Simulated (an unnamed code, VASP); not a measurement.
# Cross-check of P2WS2 (2H-WS2 under blue phosphorene, AA') between VASP and the unnamed code, part 2 of 2

Wanted: the spread between two codes on one cell, functional and k mesh. Of the first pair: The structure shown is the start of the unnamed-code relaxation below; VASP solves that cell, so the two are compared at the walk's first step.

VASP 6.6.1 and the unnamed code.

So far: The starting structure; the unnamed code: relaxation, PBE with D3(BJ); VASP: single point, PBE with D3(BJ), start cell, pair 1.

## (4) Comparison

Known differences besides the potentials themselves: the unnamed code cuts the interaction across the vacuum, VASP repeats the sheet with a dipole correction (LDIPOL); the data sets hold 36 valence electrons in the unnamed code (on its default PAW (the set named soft_2) files) and 28 in VASP; the cutoff is 420 eV in the unnamed code and 520 eV in VASP. Total energies have different zeros and are not compared.

Forces (eV/Å; atoms numbered as in POSCAR):

```csv
atom,"unnamed code x, y, z","VASP x, y, z"
S1,"0.000, 0.000, 2.841","0.000, 0.000, 2.932"
S2,"0.000, 0.000, -2.836","0.000, 0.000, -2.926"
W3,"0.000, 0.000, 0.014","0.000, 0.000, 0.013"
P4,"0.000, 0.000, -0.157","0.000, 0.000, -0.063"
P5,"0.000, 0.000, 0.137","0.000, 0.000, 0.043"
```

The forces differ by 48 meV/Å r.m.s., which is 4.5 % of the r.m.s. force of 1.070 eV/Å (both taken over all components). Where the cell holds vacuum, a pressure given here is an average over it and none of the material.

## (5) What the set-up changes

Further runs change the set-up of one program: the unnamed code's method, potentials or start, or VASP's data sets, cutoff or form of LDA. The table gives that difference for each run.

```csv
run,r.m.s. force difference (meV/Å)
as above,48
"VASP with the data sets S, W_sv and P and a cutoff of 400 eV",34
```

## (6) the unnamed code: relaxation, PBE with D3(BJ)

This run makes the geometry at which the two programs are then compared.

The structure compared here is the end of the unnamed-code relaxation.

This is the run of step 2 again, met here at its other cell.

## (7) VASP: single point, PBE with D3(BJ), relaxed cell, pair 2

The same cell, functional, mesh and smearing now go to VASP, with its own data sets.

INCAR

```
SYSTEM = P2WS2
PREC = Accurate
ENCUT = 520
EDIFF = 1E-06
NELM = 120
ISMEAR = -1
SIGMA = 0.05
LREAL = .FALSE.
ALGO = Normal
GGA = PE
IVDW = 12
NBANDS = 20
LASPH = .TRUE.
LORBIT = 11
LWAVE = .FALSE.
LCHARG = .FALSE.
ISIF = 2
LDIPOL = .TRUE.
IDIPOL = 3
DIPOL = 0.5 0.5 0.5
LVHAR = .TRUE.
GGA_COMPAT = .FALSE.
EFERMI = MIDGAP
NELMDL = -8
KPAR = 2
```

POSCAR

```
P2WS2
1.0
    3.1930604429      0.0000000000      0.0000000000
   -1.5965302215      2.7652714594      0.0000000000
    0.0000000000      0.0000000000     46.6156202329
S W P
2 1 2
Direct
    0.3333333333      0.6666666667      0.4212446211
    0.3333333333      0.6666666667      0.4883112700
    0.0000000000      0.0000000000      0.4548083181
    0.6666666667      0.3333333333      0.5550386526
    0.0000000000      0.0000000000      0.5820048258
```

KPOINTS

```
Automatic mesh
0
Gamma
12 12 1
0 0 0
```

The projector-augmented-wave data sets are S, W and P (PBE family, release 64).

Launch:

```bash
$ mpirun -np 2 vasp_std
```

Numbers of over 12 decimals in the logs are rounded to 6 here.

Output:

```text
[... set-up lines as in an earlier step ...]
 entering main loop
       N       E                     dE             d eps       ncg     rms          rms(c)
DAV:   1     0.224850159642E+03    0.22485E+03   -0.88772E+03   784   0.987E+02
DAV:   2    -0.348450515760E+01   -0.22833E+03   -0.21521E+03  1200   0.185E+02
DAV:   3    -0.350515046804E+02   -0.31567E+02   -0.31371E+02   924   0.841E+01
DAV:   4    -0.359233604767E+02   -0.87186E+00   -0.86798E+00  1132   0.172E+01
[...]
DAV:  24    -0.343527042126E+02   -0.54550E-05   -0.14110E-07   664   0.919E-04    0.400E-04
DAV:  25    -0.343527056491E+02   -0.14365E-05   -0.20949E-08   528   0.413E-04    0.269E-04
DAV:  26    -0.343527065267E+02   -0.87761E-06   -0.88864E-09   456   0.277E-04
   1 F= -.35985368E+02 E0= -.35985368E+02  d E =-.332859E-06
```

Parts of OUTCAR (step 7):

```text
 Edisp (eV)   -1.63266

  Total      -0.33642    -0.33642    -0.35771     0.00000    -0.00000     0.00000
  in kB      -1.30954    -1.30954    -1.39240     0.00000    -0.00000     0.00000
  external pressure =       -1.34 kB  Pullay stress =        0.00 kB

 POSITION                                       TOTAL-FORCE (eV/Angst)
 -----------------------------------------------------------------------------------
     -0.00000      1.84351     19.63658        -0.000000     -0.000000      0.063305
     -0.00000      1.84351     22.76293         0.000000      0.000000     -0.062649
      0.00000      0.00000     21.20117        -0.000000      0.000000     -0.000911
      1.59653      0.92176     25.87347        -0.000000      0.000000      0.102226
      0.00000      0.00000     27.13052         0.000000      0.000000     -0.101972
 -----------------------------------------------------------------------------------
    total drift:                                0.000000     -0.000000      0.000064

  FREE ENERGIE OF THE ION-ELECTRON SYSTEM (eV)
  ---------------------------------------------------
  free  energy   TOTEN  =       -35.9853682041 eV

  energy  without entropy=      -35.9853678713  energy(sigma->0) =      -35.98536804

[... 1 part as in an earlier step ...]

[... 2 further parts left out ...]
[key lines of the parts left out:]
E-fermi :  -2.2784
```

## (8) Side by side

What differs besides the data sets and the points named for the pairs above, as far as they apply: the data sets hold 36 valence electrons in the unnamed code (on its default PAW (the set named soft_2) files) and 28 in VASP. Total energies have different zeros and are not compared.

Both answers:

```csv
quantity,unnamed code,VASP,difference
gap on the k mesh (eV),1.200,1.221,-0.021
```

Forces (eV/Å; atoms numbered as in POSCAR):

```
atom       unnamed x, y, z          VASP x, y, z
  S1   0.000, 0.000, 0.000   0.000, 0.000, 0.063
  S2   0.000, 0.000, 0.000  0.000, 0.000, -0.063
  W3   0.000, 0.000, 0.001  0.000, 0.000, -0.001
  P4   0.000, 0.000, 0.003   0.000, 0.000, 0.102
  P5  0.000, 0.000, -0.003  0.000, 0.000, -0.102
```

The forces differ by 43 meV/Å r.m.s., where the r.m.s. force is 0.001 eV/Å in the unnamed code and 0.044 eV/Å in VASP: the atoms lie near their places of rest in the unnamed code, so a percentage would say little (all taken over all components). A gap on the mesh is an upper bound, since the band edges may lie between its points; neither run holds spin-orbit coupling, which can move the band edges of a compound of W. Where the cell holds vacuum, a pressure given here is an average over it and none of the material.

## (9) Summary of results

| Item | Value |
| --- | --- |
| r.m.s. force difference (single point, PBE with D3(BJ), start cell, pair 1) | 4.5 % of the r.m.s. force |
| r.m.s. force difference (single point, PBE with D3(BJ), relaxed cell, pair 2) | 43 meV/Å |

In words: The r.m.s. force difference is 43 meV/Å (single point, PBE with D3(BJ), relaxed cell, pair 2), beyond the 12 meV/Å picked in this series as the mark of a large difference. The data sets hold unlike numbers of valence electrons (36 in the unnamed code and 28 in VASP), so part of the differences may come from the potentials. Single point, PBE with D3(BJ), start cell, pair 1, VASP with the data sets S, W_sv and P and a cutoff of 400 eV: r.m.s. force difference goes from 48 to 34 meV/Å. What causes the difference of the single point, PBE with D3(BJ), relaxed cell, pair 2 pair stays open here. How closely two codes agree says nothing of how well the functional describes the real material.

[Lines on the potential files, build, host, timing and source positions are cut from VASP's logs without a mark.]

[Logs are printed without paths, hosts, clocks, repeated set-up lines and the standing remarks that a program may print on its own settings, such as how far it seeks lower states.]

[Hosts, paths, dates, database ids (printed as entryN), source tags and the programs' standing remarks are cut or masked in the printed files.]

[VASP runs that did not converge can be left out without a line of their own.]
